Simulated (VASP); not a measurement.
Calculation: vdW-DF-cx, VASP's PBE PAW potentials (set 64) (plane waves; VASP).

The input files of a VASP run:

POSCAR:
```
GaSb
1.0
  0.0000000000   3.0500000000   3.0500000000
  3.0500000000   0.0000000000   3.0500000000
  3.0500000000   3.0500000000   0.0000000000
Ga Sb
1 1
Cartesian
  0.0000000000   0.0000000000   0.0000000000
  1.5250000000   1.5250000000   1.5250000000
```

**KPOINTS**
```
Automatic mesh
0
Gamma
7 7 7
0 0 0
```

### INCAR
```
ENCUT = 520   # plane-wave cut-off (eV)
ALGO = Normal   # blocked Davidson
EDIFF = 1E-6   # SCF stop (eV)
ISMEAR = 0   # Gaussian
SYSTEM = GaSb
IBRION = 2   # conjugate gradients
LUSE_VDW = .TRUE.
EDIFFG = -0.01
LWAVE = .FALSE.
GGA = CX
NSW = 60
LCHARG = .FALSE.
AGGAC = 0.0
PREC = Accurate
NELM = 100
LREAL = .FALSE.
SIGMA = 0.05
ISIF = 3
LMAXMIX = 4   # l cut-off of mixed one-centre charges
LASPH = .TRUE.
```

POTCAR, in this order: Ga_d Sb (PBE.64 set). Program: vasp_std.

Unless said otherwise, spin-orbit coupling is left out, though it shifts the bands of the heavy elements here.

Task: Estimate the energy per atom (σ→0), volume per atom, band gap (on the k-mesh).

Result: 
The energy per atom (σ→0) is -1.113 eV/atom, the band gap (on the k-mesh) is none (metal, semimetal or under 0.01 eV) and the volume per atom is 28.85 Å³/atom.

File OSZICAR:
```
...
       N       E                     dE             d eps       ncg     rms          rms(c)
DAV:   1    -0.222739097966E+01   -0.23525E-02   -0.30420E-02   675   0.317E+00    0.269E-01
DAV:   2    -0.222565908719E+01    0.17319E-02   -0.34581E-03   645   0.121E+00    0.123E-01
DAV:   3    -0.222523349949E+01    0.42559E-03   -0.53053E-04   693   0.402E-01    0.278E-02
DAV:   4    -0.222518898373E+01    0.44516E-04   -0.52550E-05   621   0.111E-01    0.902E-03
DAV:   5    -0.222518537158E+01    0.36121E-05   -0.33796E-06   520   0.251E-02    0.248E-03
DAV:   6    -0.222518524918E+01    0.12240E-06   -0.49450E-07   260   0.132E-02
   3 F= -.22251852E+01 E0= -.22250721E+01  d E =-.242808E-02
```

The compound is GaSb in the zinc blende structure. This run relaxes it. Symmetry was kept, so distortions that lower it aren't found.
